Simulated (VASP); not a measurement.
A convergence study with VASP on ZnS (zinc blende): one setting is varied, all else stays as given below, so the limit is that of these other settings.

```
ZnS
1.0
    0.00000     2.70500     2.70500
    2.70500     0.00000     2.70500
    2.70500     2.70500     0.00000
Zn S
1 1
Direct
  0.00000   0.00000   0.00000
  0.25000   0.25000   0.25000
```

The numbers are results of PBE GGA, VASP's PBE PAW potentials (set 64) (plane waves; VASP 6.6.1), not measurements. The tightest run used: 600 eV cut-off, 7×7×7 Γ-centred mesh, Gaussian smearing of 0.010 eV, potentials Zn S. The Γ modes are without LO–TO splitting, so the highest one is the transverse optical mode; the longitudinal one lies higher.

```tsv
setting	mean ε∞	highest Γ mode (cm⁻¹)	plane waves
ENCUT = 200	6.01	273.4	262
ENCUT = 300	6.11	267.9	489
ENCUT = 400	6.10	269.4	726
```

Task: These are the cheaper rows. Estimate the results at ENCUT = 600, and how far the last row shown lies from them.

Result: 
```
quantity               tightest run  last row shown is off by
---------------------  ------------  ------------------------
mean ε∞                        6.10                      0.00
highest Γ mode (cm⁻¹)         269.9                      -0.6
```

The compound is ZnS in the zinc blende structure. The cell was not relaxed at this level.
